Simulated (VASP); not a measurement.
A run of VASP 6.6.1:

The input INCAR:

```
SYSTEM = AlRh
PREC     = Accurate       ! precision mode
ENCUT    = 520            ! plane-wave cutoff, eV
EDIFF    = 1E-7           ! SCF threshold, eV
ISMEAR   = 1              ! smearing method
SIGMA    = 0.1            ! smearing width, eV
LREAL    = .False.        ! projectors in reciprocal space
LASPH    = .True.         ! aspherical terms in the spheres
NELM     = 80             ! most SCF steps
ALGO     = Fast           ! electronic algorithm
ISIF     = 2              ! what is computed and relaxed
LWAVE    = .False.        ! write WAVECAR
LCHARG   = .True.         ! write CHGCAR
LDIPOL   = .True.       
IDIPOL   = 3            
DIPOL    = 0.5 0.5 0.500
GGA      = PS             ! functional
LVHAR    = .True.       
LVACPOTAV= .True.       
KPAR     = 4
```

File KPOINTS:

```
Automatic mesh
0
Gamma
  13 9 1
  0 0 0
```

File POSCAR:

```
AlRh
1.0
    2.9717100000      0.0000000000      0.0000000000
    0.0000000000      4.2026325400      0.0000000000
    0.0000000000      0.0000000000     24.5066011800
Rh Al
6 6
Direct
    0.0000000000      0.0000000000      0.2856373200
    0.0000000000      0.5000000000      0.3713807600
    0.0000000000      0.0000000000      0.4571282800
    0.0000000000      0.5000000000      0.5428717200
    0.0000000000      0.0000000000      0.6286151500
    0.0000000000      0.5000000000      0.7143626800
    0.5000000000      0.5000000000      0.2856373200
    0.5000000000      0.0000000000      0.3713807600
    0.5000000000      0.5000000000      0.4571282800
    0.5000000000      0.0000000000      0.5428717200
    0.5000000000      0.5000000000      0.6286151500
    0.5000000000      0.0000000000      0.7143626800
```

Potentials or basis: VASP PAW PBE potentials, release 64 (Rh_pv, Al).

Command:

```console
$ cat potpaw_PBE.64/Rh_pv/POTCAR potpaw_PBE.64/Al/POTCAR > POTCAR
$ mpirun -np 4 vasp_std > vasp.out
```

Hardware: 4 MPI ranks on Intel(R) Xeon(R) 6975P-C (Granite Rapids) (shared host).

**Question.** How long does it take, and how much memory?

**Answer.** Wall time 3 min on 4 MPI ranks on Intel(R) Xeon(R) 6975P-C (Granite Rapids), on a shared host, peak memory 0.71 GiB a rank. Counts: scf iterations 28, k points 35.
